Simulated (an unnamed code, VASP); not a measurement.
# Te2Mo (1T MoTe2 monolayer) in two plane-wave programs

One calculation is typed for both programs; each brings its own data sets. How far apart do they land? Of the first pair: The structure shown is the end of the unnamed-code relaxation below.

Program: the unnamed code. Level of theory: plane waves, with VASP 6.6.1 beside it; PBE. Results are calculated unless marked as measured.

### Step 1. Starting point

The cell holds 3 atoms: 1 Mo and 2 Te. Its edges and angles: a = 3.504 Å, b = 3.504 Å, c = 16.370 Å, α = 90.0°, β = 90.0°, γ = 120.0°. As first built, before any earlier steps moved the atoms or strained the cell (in the runner's words): own sheet built from covalent radii; start for a relaxation. Vacuum lies along c.

### Step 2. The unnamed code: relaxation, PBE

The unnamed code runs on its default PAW (the set named soft_2) files.

This run makes the geometry at which the two programs are then compared.

File input.yaml:

```yaml
crystal:
  lattice:
    - [3.5183721067, 0.0, 0.0]
    - [-1.7591860533, 3.0469996243, 0.0]
    - [0.0, 0.0, 16.37]
  atoms:
    - { symbol: Mo, position: [0.0, 0.0, 0.5] }
    - { symbol: Te, position: [0.3333333333, 0.6666666667, 0.6129052858] }
    - { symbol: Te, position: [0.6666666667, 0.3333333333, 0.3870947142] }
kpoints:
  mp_grid: { grid: [8, 8, 1] }
scf:
  occupations: { method: fermi_dirac, width: 0.05 }
  max_iter: 100
hamiltonian:
  xc: pbe
relax:
  adjacent_minimum: "off"
  f_tol: 0.01
  max_steps: 60
  cell: { fix: [c, alpha, beta] }
```

Command:

```bash
> dft run input.yaml --threads 4 --pin off --max-ram 10240MiB --backend cpu --events-out ev --progress --plain --runs-dir out
```

Numbers of over 12 decimals in the logs are rounded to 6 here.

The program printed:

```text
Engine: dft, aarch64-unknown-linux-gnu
Pseudopotentials: kind: paw
Pseudopotential: Mo, paw, valence charge 14, recommended cutoff 420 eV (normal), Mo.paw
Pseudopotential: Te, paw, valence charge 16, recommended cutoff 420 eV (normal), Te.paw
Functional definition: PBE
  parameter kappa = 0.804
  parameter beta = 0.066725
  exchange = pbe_x(kappa = kappa, mu = beta*pi^2/3)
  correlation = pbe_c(beta = beta)
Crystal: 3 atoms, lattice volume = 175.494 Å³
Basis set: ecut = 420 eV, 3421 PW (Γ), exchange–correlation on 48×48×240 points (8 copies of the dense FFT grid, shifted against one another)
Bands: 28, of which v1, the nominal top of the filled ones, is band 23 counted from 1 (22 counted from 0)
Symmetry: 12 space group operations
Space group: P-3m1 (ITA 164), of the structure as read, at distance tolerance 5.6e-5 Å
k-points: 10 of 64
Non-local potential: Mo, projectors of the file, l = 0: 3, l = 1: 2, l = 2: 2, l = 3: 1
Non-local potential: Te, projectors of the file, l = 0: 2, l = 1: 2, l = 2: 2, l = 3: 2
PAW form: soft (Blöchl's): semilocal exchange-correlation on the pseudo side does not see the compensation charge
PAW one-centre angular grid: Mo, 590 points (default); XC on 64 Gauss nodes
PAW one-centre angular grid: Te, 590 points (default); XC on 64 Gauss nodes
Initial density: superposition of atomic densities (neutral atoms: chi_scale 0, normalization atom), corrected by the library's trained network
Initial wavefunctions: pseudopotential atomic-orbital guess
Functional: x = pbe(κ = 0.804, μ = 0.219515), c = pbe(β = 0.066725)
SCF iter   1: F=—  HF=-18916.208527 eV  |F-HF|=—  |Δ(HF+E_count)|=         —  Δρ=1.89e-3  dr2=1.37e-2  ethr=1.77e-3  ⟨swp⟩=9.0  Hψ=1378  notcnv=0
preconditioner: auto → LDOS  [metal: Δε(μ)=0.009 eV  Ē_g=7.097 eV  σ=0.050 eV  W_gap=0.04  n_scr=28 (ndim 8)  ℏωp=11.9 eV  f_vac=0.549  D(μ)=2.04/eV (n_scr^D=6)  β→1.0]
SCF iter   2: F=—  HF=-18916.208548 eV  |F-HF|=—  |Δ(HF+E_count)|=   2.08e-5  Δρ=5.10e-4  dr2=5.14e-4  ethr=2.98e-5  ⟨swp⟩=2.5  Hψ=505  notcnv=0
SCF iter   3: F=—  HF=-18916.208655 eV  |F-HF|=—  |Δ(HF+E_count)|=   1.07e-4  Δρ=1.48e-4  dr2=7.47e-5  ethr=1.12e-6  ⟨swp⟩=2.2  Hψ=486  notcnv=0
SCF iter   4: F=—  HF=-18916.208674 eV  |F-HF|=—  |Δ(HF+E_count)|=   1.90e-5  Δρ=6.38e-5  dr2=8.14e-6  ethr=1.62e-7  ⟨swp⟩=2.0  Hψ=498  notcnv=0
SCF iter   5: F=—  HF=-18916.208672 eV  |F-HF|=—  |Δ(HF+E_count)|=   2.43e-6  Δρ=1.12e-5  dr2=2.24e-7  ethr=1.77e-8  ⟨swp⟩=2.3  Hψ=553  notcnv=0
SCF iter   6: F=-18916.208672 eV  HF=-18916.208672 eV  |F-HF|=1.40e-8  |Δ(HF+E_count)|=   4.27e-9  Δρ=3.33e-6  dr2=3.16e-8  ethr=2.17e-10  ⟨swp⟩=5.1  Hψ=964  notcnv=0
SCF 1 converged in 6 iterations: F = -18916.208672 eV  dr2 = 3.16e-8
  greatest PAW one-centre occupation: 0.998 electrons in one spin orbital (limit 2), on the Mo atom at site 0 (counted from 0), in its partial waves of l = 0
relax step   1: F+E_penalty+E_count = -18916.20867153 eV  Δ(F+E_penalty+E_count) = +0.000e0 eV  max|allowed force component| = 9.042e-2 eV/Å  Δτ_max = 0.0000 Å  P = +0.063 GPa  Ω = 175.494 Å³  fix = [c, alpha, beta]  reactions: c +0.305 GPa  (6 SCF iters, dr2 threshold 1.00e-7 eV, accepted)
[...]
relax step   2: F+E_penalty+E_count = -18916.20730499 eV  Δ(F+E_penalty+E_count) = +1.367e-3 eV  max|allowed force component| = 1.874e-1 eV/Å  Δτ_max = 0.0347 Å  P = -0.370 GPa  Ω = 173.492 Å³  energy of the carried Pulay correction = +1.661e-4 eV  fix = [c, alpha, beta]  (5 SCF iters, dr2 threshold 3.00e-7 eV, rejected (line search))
[...]
relax step   3: F+E_penalty+E_count = -18916.21050927 eV  Δ(F+E_penalty+E_count) = -1.838e-3 eV  max|allowed force component| = 2.787e-3 eV/Å  Δτ_max = 0.0154 Å  P = -0.018 GPa  Ω = 174.056 Å³  energy of the carried Pulay correction = +1.192e-4 eV  fix = [c, alpha, beta]  reactions: c -0.010 GPa  (8 SCF iters, accepted)
[...]
relax step   4: F+E_penalty+E_count = -18916.21038791 eV  Δ(F+E_penalty+E_count) = +1.214e-4 eV  max|allowed force component| = 2.766e-3 eV/Å  Δτ_max = 0.0000 Å  P = -0.017 GPa  Ω = 174.056 Å³  fix = [c, alpha, beta]  reactions: c -0.010 GPa  stress off target by 2.14e-2 GPa on what of the cell is left free  SCF on the basis re-selected at this cell (its energy is not comparable with the rows above)  (4 SCF iters)
basis re-selected at this cell: Δ(F+E_penalty+E_count) = +1.214e-4 eV, ΔP = +0.000 GPa vs the last step (what re-selecting the basis moved, of the pressure what is left beyond the Pulay correction that the steps carried, after the strain that the cell walked since its last selection, with what the two solves' SCF thresholds leave and, on support functions, any second-order correction that the steps lacked; it is no m [...]
SCF converged after 4 iterations
Free energy (F): -18916.210388 eV
Harris-Foulkes:  -18916.210388 eV  (|F-HF|=4.37e-11)
Internal energy: -18916.195545 eV  (E = F + TS)
E sigma→0 (E₀):  -18916.202966 eV
Entropy (-TS):   -0.014843 eV (-4.948 meV/atom)
Fermi energy:    3.186658 eV
--- Per-component energies (eV) ---
  E_band       = -1020.390874
  E_kinetic    = 802.510327
  E_local      = -24073.816030  (includes V_loc(G=0)·N_el)
  E_nonlocal   = -476.350213
  E_hartree    = 12034.630890
  E_xc         = -431.716581
  E_vxc        = -436.848420  (∫ρ·V_xc dr)
  E_paw        = -12526.921587  (= ΣΔE_a)
  E_vpaw       = -905.147782  (= ΣTr[D̂ρ^β])
  E_aug_tail   = -0.000327  (compensation charges beyond the density's cutoff)
  E_ewald      = 5755.467977
  E_smearing   = -0.014843  (= −TS)
  E_closure    = 0.000000  (closes the sum)
  Σ components = -18916.210388   (vs F -18916.210388, Δ=0.00e0)
--- Forces (eV/Å), atoms counted from 1 ---
  atom   1  Mo     0.00000000     0.00000000     0.00000000
  atom   2  Te    -0.00000000    -0.00000000    -0.00276620
  atom   3  Te     0.00000000     0.00000000     0.00276620
  max |Σ_I F_I| component: 1.16e-18 eV/Å
--- Stress (GPa, compression-positive) ---
       -0.021389      -0.000000      -0.000000
        0.000000      -0.021389       0.000000
       -0.000000       0.000000      -0.009665
  P = ⅓ Tr σ = -0.0175 GPa (-0.175 kbar)
--- Relaxed structure (3 steps of the walk, 2 accepted, 1 SCFs on fresh bases) ---
  F+E_penalty+E_count = -18916.21038791 eV   max|allowed force component| = 2.766e-3 eV/Å   (the final SCF, on the basis selected at the relaxed cell)
  cell:  # Å, volume = 174.0557 Å³
    - [3.503922, -2.874884441204821e-11, 0]
    - [-1.751961, 3.034485, 0]
    - [0, 0, 16.37]
  atoms:
    - { symbol: Mo, position: [0, 0, 0.500000] }
    - { symbol: Te, position: [0.333333, 0.666667, 0.613844] }
    - { symbol: Te, position: [0.666667, 0.333333, 0.386156] }
```

Run time: 2.3 s. Hardware: 4 threads of Arm Neoverse V2, shared host; peak memory 0.43 GiB.

### Step 3. VASP: single point, PBE, cell relaxed in part, pair 1

The same cell, functional, mesh and smearing now go to VASP, with its own data sets.

Lines of VASP's logs that name or quote its potential files are left out.

File INCAR:

```
SYSTEM = Te2Mo
PREC = Accurate
ENCUT = 500
EDIFF = 1E-06
NELM = 120
ISMEAR = -1
SIGMA = 0.05
LREAL = .FALSE.
ALGO = Normal
GGA = PE
NBANDS = 19
LASPH = .TRUE.
LORBIT = 11
LWAVE = .FALSE.
LCHARG = .FALSE.
ISIF = 2
GGA_COMPAT = .FALSE.
```

File POSCAR:

```
Te2Mo
1.0
    3.5039219175      0.0000000000      0.0000000000
   -1.7519609587      3.0344853935      0.0000000000
    0.0000000000      0.0000000000     16.3700000000
Mo Te
1 2
Direct
    0.0000000000      0.0000000000      0.5000000000
    0.3333333333      0.6666666667      0.6138436512
    0.6666666667      0.3333333333      0.3861563488
```

File KPOINTS:

```
Automatic mesh
0
Gamma
8 8 1
0 0 0
```

The projector-augmented-wave data sets are Mo_sv and Te (PBE family, release 64).

Command:

```bash
> mpirun -np 1 vasp_std
```

The program printed:

```text
[banner, memory and clock lines left out]
running    1 mpi-ranks, on    1 nodes
 distrk:  each k-point on    1 cores,    1 groups
 distr:  one band on    1 cores,    1 groups

 POSCAR found type information on POSCAR MoTe
 POSCAR found :  2 types and       3 ions
 LDA part: xc-table for (Slater+PW92), standard interpolation
 POSCAR, INCAR and KPOINTS ok, starting setup
 FFT: planning ... GRIDC
 FFT: planning ... GRID_SOFT
 FFT: planning ... GRID
 WAVECAR not read
 entering main loop
       N       E                     dE             d eps       ncg     rms          rms(c)
DAV:   1     0.128223077068E+03    0.12822E+03   -0.13021E+04   516   0.106E+03
DAV:   2    -0.104000132520E+02   -0.13862E+03   -0.13490E+03   493   0.226E+02
DAV:   3    -0.179855919665E+02   -0.75856E+01   -0.74836E+01   546   0.442E+01
DAV:   4    -0.181710289027E+02   -0.18544E+00   -0.18500E+00   553   0.657E+00
DAV:   5    -0.181730002003E+02   -0.19713E-02   -0.19711E-02   529   0.726E-01    0.144E+01
DAV:   6    -0.178120965274E+02    0.36090E+00   -0.50328E+00   401   0.122E+01    0.603E+00
DAV:   7    -0.178212514656E+02   -0.91549E-02   -0.58476E+00   412   0.107E+01    0.452E+00
DAV:   8    -0.175089769657E+02    0.31227E+00   -0.16285E+00   386   0.610E+00    0.134E+00
DAV:   9    -0.175115622868E+02   -0.25853E-02   -0.97846E-02   462   0.168E+00    0.707E-01
DAV:  10    -0.175065956505E+02    0.49666E-02   -0.27424E-02   418   0.969E-01    0.166E-01
DAV:  11    -0.175063293643E+02    0.26629E-03   -0.81487E-04   496   0.175E-01    0.974E-02
DAV:  12    -0.175062180652E+02    0.11130E-03   -0.63237E-05   483   0.435E-02    0.883E-02
DAV:  13    -0.175059557833E+02    0.26228E-03   -0.51892E-04   434   0.124E-01    0.507E-02
DAV:  14    -0.175059792715E+02   -0.23488E-04   -0.13170E-05   482   0.202E-02    0.246E-02
DAV:  15    -0.175060019865E+02   -0.22715E-04   -0.62974E-05   391   0.308E-02    0.589E-03
DAV:  16    -0.175060797565E+02   -0.77770E-04   -0.57160E-06   471   0.887E-03    0.635E-03
DAV:  17    -0.175061669372E+02   -0.87181E-04   -0.16539E-06   409   0.543E-03    0.417E-03
DAV:  18    -0.175061982977E+02   -0.31361E-04   -0.11092E-06   358   0.311E-03    0.227E-03
DAV:  19    -0.175062040637E+02   -0.57660E-05   -0.29128E-07   330   0.240E-03    0.582E-04
DAV:  20    -0.175062052582E+02   -0.11945E-05   -0.65210E-08   289   0.102E-03    0.760E-04
DAV:  21    -0.175062054462E+02   -0.18801E-06   -0.14946E-08   248   0.557E-04
   1 F= -.17506205E+02 E0= -.17498780E+02  d E =-.148515E-01
```

From OUTCAR (step 3):

```text
ion  position               nearest neighbor table
   1  0.000  0.000  0.500-   2 2.75   3 2.75   3 2.75   2 2.75   3 2.75   2 2.75
   2  0.333  0.667  0.614-   1 2.75   1 2.75   1 2.75
   3  0.667  0.333  0.386-   1 2.75   1 2.75   1 2.75

  LATTYP: Found a hexagonal cell.
 ALAT       =     3.5039219175
 C/A-ratio  =     4.6719077609

 Subroutine GETGRP returns: Found 12 space group operations
 (whereof 12 operations were pure point group operations)

The static configuration has the point symmetry D_3d.

 Found     10 irreducible k-points:

   k-points           NKPTS =     10   k-points in BZ     NKDIM =     10   number of bands    NBANDS=     19

   dimension x,y,z NGX =    28 NGY =   28 NGZ =  120
   dimension x,y,z NGXF=    56 NGYF=   56 NGZF=  240

   ENCUT  =  500.0 eV  36.75 Ry    6.06 a.u.   6.39  6.39 29.85*2*pi/ulx,y,z

   NELECT =      26.0000    total number of electrons

 k-points in reciprocal lattice and weights: Automatic mesh
   0.00000000  0.00000000  0.00000000       0.016
   0.12500000  0.00000000  0.00000000       0.094
   0.25000000  0.00000000  0.00000000       0.094
   0.37500000  0.00000000  0.00000000       0.094
   0.50000000  0.00000000  0.00000000       0.047
   0.12500000  0.12500000  0.00000000       0.094
   0.25000000  0.12500000  0.00000000       0.188
   0.37500000  0.12500000  0.00000000       0.188
   0.25000000  0.25000000  0.00000000       0.094
   0.37500000  0.25000000  0.00000000       0.094

 average (electrostatic) potential at core
       1 -80.7770       2 -93.5226       3 -93.5226

 E-fermi :   1.3201

 k-point     1 :       0.0000    0.0000    0.0000
  band No.  band energies     occupation
    ...
      9      -1.0906      2.00000
     10      -1.0906      2.00000
     11       0.0320      2.00000
     12       0.5795      2.00000
     13       0.5795      2.00000
     14       2.7490      0.00000
     15       2.7490      0.00000
     16       4.7289      0.00000
     17       4.8768      0.00000
     18       4.8768      0.00000
    ...

 k-point     2 :       0.1250    0.0000    0.0000
  band No.  band energies     occupation
    ...
      9      -1.0132      2.00000
     10      -0.7429      2.00000
     11      -0.1454      2.00000
     12       0.2547      2.00000
     13       0.3422      2.00000
     14       2.0677      0.00000
     15       2.7816      0.00000
     16       3.7236      0.00000
     17       4.5731      0.00000
     18       5.0173      0.00000
    ...

 k-point     3 :       0.2500    0.0000    0.0000
  band No.  band energies     occupation
    ...
      9      -2.0721      2.00000
     10      -1.0640      2.00000
     11      -0.6630      2.00000
     12      -0.0721      2.00000
     13       0.2284      2.00000
     14       1.7019      0.00096
     15       2.5090      0.00000
     16       3.1483      0.00000
     17       4.3119      0.00000
     18       5.6948      0.00000
    ...

  Total       -0.0327192     -0.0327192      0.0237999     -0.0000000      0.0000000      0.0000000
  in kB       -0.3011795     -0.3011795      0.2190774     -0.0000000      0.0000000      0.0000000
  external PRESSURE =      -0.1277605 kB  Pullay stress =       0.0000000 kB

  energy-cutoff  :      500.00
  volume of cell :      174.06
      direct lattice vectors                 reciprocal lattice vectors
     3.503921918  0.000000000  0.000000000     0.285394488  0.164772584  0.000000000
    -1.751960959  3.034485393  0.000000000     0.000000000  0.329545168  0.000000000
     0.000000000  0.000000000 16.370000000     0.000000000  0.000000000  0.061087355

 POSITION                                       TOTAL-FORCE (eV/Angst)
 -----------------------------------------------------------------------------------
      0.00000      0.00000      8.18500         0.000000      0.000000      0.000000
     -0.00000      2.02299     10.04862         0.000000      0.000000      0.008461
      1.75196      1.01150      6.32138        -0.000000     -0.000000     -0.008461
 -----------------------------------------------------------------------------------
    total drift:                                0.000000      0.000000      0.000000

  FREE ENERGIE OF THE ION-ELECTRON SYSTEM (eV)
  ---------------------------------------------------
  free  energy   TOTEN  =       -17.5062054462 eV

  energy  without entropy=      -17.4913538992  energy(sigma->0) =      -17.49877967

 total charge
# of ion       s       p       d       tot
------------------------------------------
    1        2.247   6.139   3.936  12.322
    2        1.386   1.952   0.061   3.398
    3        1.386   1.952   0.061   3.398
--------------------------------------------------
tot          5.019  10.043   4.057  19.119

[... 3 further parts left out ...]
```

This run has no spin polarisation, so a moment on Mo, if there is one, isn't seen. The gap is under twice the smearing width, so the edge states are partly filled and the run can't tell a small gap from a semimetal.

### Step 4. Differences

Known differences besides the potentials themselves: the data sets hold 46 valence electrons in the unnamed code (on its default PAW (the set named soft_2) files) and 26 in VASP; the cutoff is 420 eV in the unnamed code and 500 eV in VASP; the unnamed code's pressure holds a Pulay correction, VASP's none. Total energies have different zeros and are not compared.

Compared:

```tsv
quantity	unnamed code	VASP	difference
pressure (GPa)	-0.02	-0.01	0.00
```

The largest component of a force difference here is 11 meV/Å. Where the cell holds vacuum, a pressure given here is an average over it and none of the material.

### Step 5. The unnamed code: relaxation, PBE

The two programs are compared at the cell with which this relaxation starts, whose forces are those of its first step.

The structure compared here is the start of the unnamed-code relaxation; VASP solves that cell, so the two are compared at the walk's first step.

File input.yaml:

```yaml
crystal:
  lattice:
    - [4.00624, 0.0, 0.0]
    - [-2.00312, 3.469506, 0.0]
    - [0.0, 0.0, 16.37]
  atoms:
    - { symbol: Mo, position: [0.0, 0.0, 0.5] }
    - { symbol: Te, position: [0.33333333, 0.66666667, 0.60292391] }
    - { symbol: Te, position: [0.66666667, 0.33333333, 0.39707609] }
kpoints:
  mp_grid: { grid: [5, 5, 1] }
scf:
  occupations: { method: fermi_dirac, width: 0.05 }
  max_iter: 100
hamiltonian:
  xc: pbe
relax:
  adjacent_minimum: "off"
  f_tol: 0.05
  max_steps: 40
  cell: { fix: [c, alpha, beta] }
```

Command:

```bash
> dft run input.yaml --threads 4 --pin off --max-ram 10240MiB --backend cpu --events-out ev --progress --plain --runs-dir out
```

The program printed:

```text
[...]
Crystal: 3 atoms, lattice volume = 227.538 Å³
Basis set: ecut = 420 eV, 4483 PW (Γ), exchange–correlation on 54×54×240 points (8 copies of the dense FFT grid, shifted against one another)
Bands: 28, of which v1, the nominal top of the filled ones, is band 23 counted from 1 (22 counted from 0)
Symmetry: 12 space group operations
[...]
k-points: 5 of 25
[...]
-0.000000      -0.000000       0.016633
  P = ⅓ Tr σ = 0.0033 GPa (0.033 kbar)
--- Relaxed structure (6 steps of the walk, 6 accepted, 1 SCFs on fresh bases) ---
[...]
cell:  # Å, volume = 175.4942 Å³
    - [3.518372, 0, 0]
    - [-1.759186, 3.047000, 0]
    - [0, 0, 16.37]
  atoms:
    - { symbol: Mo, position: [0, 0, 0.500000] }
    - { symbol: Te, position: [0.333333, 0.666667, 0.612905] }
    - { symbol: Te, position: [0.666667, 0.333333, 0.387095] }
[key lines of the parts left out:]
SCF converged after 7 iterations
Free energy (F): -18916.236176 eV
Fermi energy:    3.011264 eV
```

It took 3.4 s on 4 threads of Arm Neoverse V2, shared host; peak memory 0.45 GiB.

### Step 6. VASP: single point, PBE, start cell, pair 2

The same cell, functional, mesh and smearing now go to VASP, with its own data sets.

INCAR: that of step 3 with these lines changed.

```diff
@@ -2,3 +2,3 @@
 PREC = Accurate
-ENCUT = 500
+ENCUT = 400
 EDIFF = 1E-06
@@ -17 +17,2 @@
 GGA_COMPAT = .FALSE.
+EFERMI = MIDGAP
```

File POSCAR:

```
Te2Mo
1.0
    4.0062400000      0.0000000000      0.0000000000
   -2.0031200000      3.4695060000      0.0000000000
    0.0000000000      0.0000000000     16.3700000000
Mo Te
1 2
Direct
    0.0000000000      0.0000000000      0.5000000000
    0.3333333333      0.6666666667      0.6029238852
    0.6666666667      0.3333333333      0.3970761148
```

File KPOINTS:

```
Automatic mesh
0
Gamma
5 5 1
0 0 0
```

Command:

```bash
> mpirun -np 1 vasp_std
```

The program printed:

```text
[... set-up lines as in an earlier step ...]
 entering main loop
       N       E                     dE             d eps       ncg     rms          rms(c)
DAV:   1     0.976678901513E+02    0.97668E+02   -0.11490E+04   270   0.848E+02
DAV:   2    -0.100600247173E+02   -0.10773E+03   -0.10596E+03   257   0.182E+02
DAV:   3    -0.175499536589E+02   -0.74899E+01   -0.73675E+01   268   0.388E+01
DAV:   4    -0.177585680447E+02   -0.20861E+00   -0.20762E+00   259   0.639E+00
[...]
DAV:  19    -0.167515221794E+02   -0.15484E-04   -0.52959E-07   159   0.200E-03    0.957E-04
DAV:  20    -0.167515244647E+02   -0.22852E-05   -0.10795E-07   176   0.124E-03    0.311E-04
DAV:  21    -0.167515248053E+02   -0.34064E-06   -0.10887E-08   128   0.428E-04
   1 F= -.16751525E+02 E0= -.16743410E+02  d E =-.162298E-01
```

[end of part 1 of 2]

[Lines on the potential files, build, host, timing and source positions are cut from VASP's logs without a mark.]

[Logs are printed without paths, hosts, clocks, repeated set-up lines and the standing remarks that a program may print on its own settings, such as how far it seeks lower states.]

[Hosts, paths, dates, database ids (printed as entryN), source tags and the programs' standing remarks are cut or masked in the printed files.]

[VASP runs that did not converge can be left out without a line of their own.]
